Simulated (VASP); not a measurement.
Method: PBE GGA, VASP's PBE PAW potentials (set 64) (plane waves; VASP).

Input for VASP

INCAR:
```
# general
SYSTEM =Pd(110) slab
PREC   =Normal
ENCUT  =400
LREAL  =.False.
LASPH  =.True.

# electronic loop
EDIFF  =1E-6
NELM   =100
NELMIN =4
ALGO   =Normal
LMAXMIX=4

# smearing
ISMEAR =1
SIGMA  =0.1

# functional
GGA    =PE

# output
LWAVE  =.False.
LCHARG =.False.
LORBIT =11
LVHAR  =.True.

# other
LDIPOL =.True.
IDIPOL =3
DIPOL  =0.5 0.5 0.5
```

### POSCAR
```
Pd(110) slab
2.7882080
  1.0000001314   0.0000000000   0.0000000000
  0.0000000000   1.4142139430   0.0000000000
  0.0000000000   0.0000000000   9.4532683852
Pd
8
Direct
  0.0000000000   0.0000000000   0.3183689496
  0.5000000000   0.5000000000   0.3661482140
  0.0000000000   0.0000000000   0.4210524181
  0.5000000000   0.5000000000   0.4736222029
  0.0000000000   0.0000000000   0.5263777971
  0.5000000000   0.5000000000   0.5789475819
  0.0000000000   0.0000000000   0.6338517860
  0.5000000000   0.5000000000   0.6816310504
```

### KPOINTS
```
kpoints
0
G
10 7 1
```

POTCAR, in this order: Pd (PBE.64 set). Program: vasp_std. Read from the step before: WAVECAR.

Task: What does the run give for the energy per atom (σ→0), band gap (on the k-mesh)?

Result: 
```
Item                                                        Result
------------------------  ----------------------------------------
energy per atom (σ→0)                               -4.947 eV/atom
band gap (on the k-mesh)  none (metal, semimetal or under 0.01 eV)
```

**OSZICAR**
```
       N       E                     dE             d eps       ncg     rms          rms(c)
DAV:   1    -0.395787247989E+02   -0.39579E+02   -0.22522E-04  2600   0.102E-01    0.994E-02
DAV:   2    -0.395834744613E+02   -0.47497E-02   -0.16747E-02  2800   0.852E-01    0.827E-01
DAV:   3    -0.395786167159E+02    0.48577E-02   -0.14623E-02  2840   0.777E-01    0.579E-02
DAV:   4    -0.395786450373E+02   -0.28321E-04   -0.26942E-04  2432   0.105E-01    0.845E-03
DAV:   5    -0.395786503835E+02   -0.53463E-05   -0.12586E-05  2520   0.256E-02    0.964E-03
DAV:   6    -0.395786500729E+02    0.31069E-06   -0.25578E-06  1488   0.144E-02
   1 F= -.39578650E+02 E0= -.39576578E+02  d E =-.621593E-02
```

The cell is a thin slab with vacuum, built from Pd (fcc): (110) face.
